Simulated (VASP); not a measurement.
# Ag in VASP: single point with LDA

Aim: the single point of Ag with LDA.

Everything below comes from runs of VASP 6.6.1. Logs are shortened: lines on timing, memory, paths and dates and some standing lists are left out, and cuts for length are marked.

**1. The cell of the first run**

The cell holds a slab with vacuum, 7 atoms: a = 2.892 Å, b = 2.892 Å, c = 28.270 Å, α = 90.00°, β = 90.00°, γ = 90.00°.

**2. Single point, LDA**

File INCAR:

```
SYSTEM = Ag
PREC = Accurate ; ENCUT = 520
EDIFF = 1E-7 ; ISMEAR = 1
SIGMA = 0.1 ; LREAL = .False.
LASPH = .True. ; NELM = 60
ALGO = Normal ; ISIF = 2
LWAVE = .False. ; LCHARG = .False.
LDIPOL = .True. ; IDIPOL = 3
DIPOL = 0.5 0.5 0.500 ; NBANDS = 48
```

File KPOINTS:

```
regular mesh
0
Gamma
  12 12 1
  0 0 0
```

File POSCAR:

```
Ag
1.0
    2.8920667351      0.0000000000      0.0000000000
    0.0000000000      2.8920667351      0.0000000000
    0.0000000000      0.0000000000     28.2700000000
Ag
7
Direct
    0.5000000000      0.5000000000      0.2964013547
    0.0000000000      0.0000000000      0.3631712289
    0.5000000000      0.5000000000      0.4317449764
    0.0000000000      0.0000000000      0.5000000000
    0.5000000000      0.5000000000      0.5682550232
    0.0000000000      0.0000000000      0.6368287703
    0.5000000000      0.5000000000      0.7035986443
```

Potentials or basis: VASP PAW LDA potentials, release 64 (Ag).

Run with:

```
$ cat potpaw_LDA.64/Ag/POTCAR > POTCAR
$ mpirun -np 1 vasp_std > vasp.out
```

OUTCAR:

```text
SYSTEM = Ag
   PREC = Accurate
   ENCUT = 520
   EDIFF = 1E-7
   ISMEAR = 1
   LREAL = .False.
   LASPH = .True.
   NELM = 60
   ISIF = 2

 ion  position               nearest neighbor table
   1  0.500  0.500  0.296-   2 2.78   2 2.78   2 2.78   2 2.78
   2  0.000  0.000  0.363-   1 2.78   1 2.78   1 2.78   1 2.78   3 2.82   3 2.82   3 2.82   3 2.82

   3  0.500  0.500  0.432-   4 2.81   4 2.81   4 2.81   4 2.81   2 2.82   2 2.82   2 2.82   2 2.82

   4  0.000  0.000  0.500-   5 2.81   5 2.81   5 2.81   5 2.81   3 2.81   3 2.81   3 2.81   3 2.81

   5  0.500  0.500  0.568-   4 2.81   4 2.81   4 2.81   4 2.81   6 2.82   6 2.82   6 2.82   6 2.82

   6  0.000  0.000  0.637-   7 2.78   7 2.78   7 2.78   7 2.78   5 2.82   5 2.82   5 2.82   5 2.82

   7  0.500  0.500  0.704-   6 2.78   6 2.78   6 2.78   6 2.78

  LATTYP: Found a simple tetragonal cell.
 ALAT       =     2.8920667351
 C/A-ratio  =     9.7750164811

  Lattice vectors:

 A1 = (   2.8920667351,   0.0000000000,   0.0000000000)
 A2 = (   0.0000000000,   2.8920667351,   0.0000000000)
 A3 = (   0.0000000000,   0.0000000000,  28.2700000000)

Analysis of symmetry for initial positions (statically):
=====================================================================
 Subroutine PRICEL returns:
 Original cell was already a primitive cell.

 Routine SETGRP: Setting up the symmetry group for a
 simple tetragonal supercell.

 Subroutine GETGRP returns: Found 16 space group operations
 (whereof 16 operations were pure point group operations)
 out of a pool of 16 trial point group operations.

The static configuration has the point symmetry D_4h.

Analysis of symmetry for dynamics (positions and initial velocities):
=====================================================================
 Subroutine PRICEL returns:
 Original cell was already a primitive cell.

 Routine SETGRP: Setting up the symmetry group for a
 simple tetragonal supercell.

 Subroutine GETGRP returns: Found 16 space group operations
 (whereof 16 operations were pure point group operations)
 out of a pool of 16 trial point group operations.

The dynamic configuration has the point symmetry D_4h.

 Subroutine INISYM returns: Found 16 space group operations
 (whereof 16 operations are pure point group operations),
 and found     1 'primitive' translations

[... 113 lines left out ...]
   TEBEG  =    0.0;   TEEND  =   0.0 temperature during run
   PSTRESS=    0.0 pullay stress
   NELECT =      77.0000    total number of electrons
   NUPDOWN=      -1.0000    fix difference up-down
   EMIN   =  10.00;   EMAX   =-10.00  energy-range for DOS
   EFERMI =   0.00;   METHOD = LEGACY
   ISMEAR =     1;   SIGMA  =   0.10  broadening in eV -4-tet -1-fermi 0-gaus
   EFERMI_NEDOS =   21; number of points for ismear=-14 and -15
   IALGO  =     38    algorithm
   IMIX   =      4    mixing-type and parameters
     AMIX     =   0.40;   BMIX     =  1.00
     AMIX_MAG =   1.60;   BMIX_MAG =  1.00
  volume/ion in A,a.u.               =      33.78       227.95
  Fermi-wavevector in a.u.,A,eV,Ry     =   1.126309  2.128416 17.259973  1.268572
  Thomas-Fermi vector in A             =   2.262990
   LORBIT       =      0    0 simple, 1 ext, 2 COOP (PROOUT), +10 PAW based schemes
   GGA     = CA    functional components
   LHFCALC =     F    Hartree Fock is set to
   AEXX    =    0.0000 exact exchange contribution
   IVDW    =     0    specifies the selected vdW correction
   LEPSILON=     F    determine dielectric tensor
   LRPA    =     F    only Hartree local field effects (RPA)
 non-spin polarized calculation
 Methfessel and Paxton  Order N= 1 SIGMA  =   0.10
  energy-cutoff  :      520.00
  volume of cell :      236.45
 maximum number of plane-waves:      6431
 NGX is ok and might be reduce to    24
   NGX = 11   NGY = 11   NGZ =105

 dipolmoment           0.000000      0.000000     -0.000000 electrons x Angstroem

 number of electron      76.9999991 magnetization

 dipolmoment           0.000000      0.000000      0.000000 electrons x Angstroem

 Free energy of the ion-electron system (eV)
  ---------------------------------------------------
  ext. energy  EPLUGINS =         0.00000000
  ---------------------------------------------------
  free energy    TOTEN  =       -25.08780349 eV

  energy without entropy =      -25.08471302  energy(sigma->0) =      -25.08677334

 E-fermi :   1.9362     XC(G=0):  -6.8352

 val. band max:        1.9296665339   @ k =   0.4167   0.3333   0.0000
 cond. band min:       1.9495384541   @ k =   0.3333   0.0000   0.0000
 fundamental gap:      0.0198719202
 Fermi energy:         1.9361828286

 k-point     1 :       0.0000    0.0000    0.0000
  band No.  band energies     occupation
      1      -6.1994      2.00000
      2      -5.6093      2.00000
      3      -4.8896      2.00000
      4      -4.7780      2.00000
      5      -4.7335      2.00000
      6      -4.6181      2.00000
[... 1213 lines left out ...]
     47       9.0979      0.00000
     48       9.5631      0.00000

 [... further k-points ...]

------------------------ aborting loop because EDIFF is reached ----------------------------------------

 vacuum level on the upper side and lower side of the slab       (xc-potential included)        -0.066        -0.066

  FORCE on cell =-STRESS in cart. coord.  units (eV):
  Direction    XX          YY          ZZ          XY          YZ          ZX
  --------------------------------------------------------------------------------------
  -------------------------------------------------------------------------------------
  Total       -2.7912113     -2.7912113      0.1222757      0.0000000     -0.0000000      0.0000000
  in kB      -18.9130192    -18.9130192      0.8285300      0.0000000     -0.0000000      0.0000000
  external PRESSURE =     -12.3325028 kB  Pullay stress =       0.0000000 kB

 VOLUME and BASIS-vectors are now :
 -----------------------------------------------------------------------------
  energy-cutoff  :      520.00
  volume of cell :      236.45
      direct lattice vectors                 reciprocal lattice vectors
     2.892066735  0.000000000  0.000000000     0.345773487  0.000000000  0.000000000
     0.000000000  2.892066735  0.000000000     0.000000000  0.345773487  0.000000000
     0.000000000  0.000000000 28.270000000     0.000000000  0.000000000  0.035373187

 POSITION                                       TOTAL-FORCE (eV/Angst)
 -----------------------------------------------------------------------------------
      1.44603      1.44603      8.37927        -0.000000     -0.000000     -0.008538
      0.00000      0.00000     10.26685        -0.000000      0.000000     -0.005956
      1.44603      1.44603     12.20543         0.000000     -0.000000     -0.009752
      0.00000      0.00000     14.13500        -0.000000      0.000000     -0.000000
      1.44603      1.44603     16.06457        -0.000000     -0.000000      0.009752
      0.00000      0.00000     18.00315        -0.000000      0.000000      0.005956
      1.44603      1.44603     19.89073         0.000000     -0.000000      0.008538
 -----------------------------------------------------------------------------------
    total drift:                                0.000000     -0.000000      0.000059

  FREE ENERGIE OF THE ION-ELECTRON SYSTEM (eV)
  ---------------------------------------------------
  free  energy   TOTEN  =       -25.0878034940 eV

  energy  without entropy=      -25.0847130218  energy(sigma->0) =      -25.08677334

 vacuum level on the upper side and lower side of the slab         6.476         6.476
```

Run time: 17 min. Hardware: 1 thread of AMD EPYC, shared host; peak memory 0.37 GiB.

What came out:

```yaml
Free_energy: -25.0878 eV
Largest_force: 0.010 eV/Å
Band_gap_on_the_k_mesh: zero (an odd number of electrons rules out a gap without spin polarisation)
```

Forces on the atoms (eV/Å):
```
Ag   0.000  0.000 -0.009
Ag   0.000  0.000 -0.006
Ag   0.000  0.000 -0.010
Ag   0.000  0.000  0.000
Ag   0.000  0.000  0.010
Ag   0.000  0.000  0.006
Ag   0.000  0.000  0.009
```
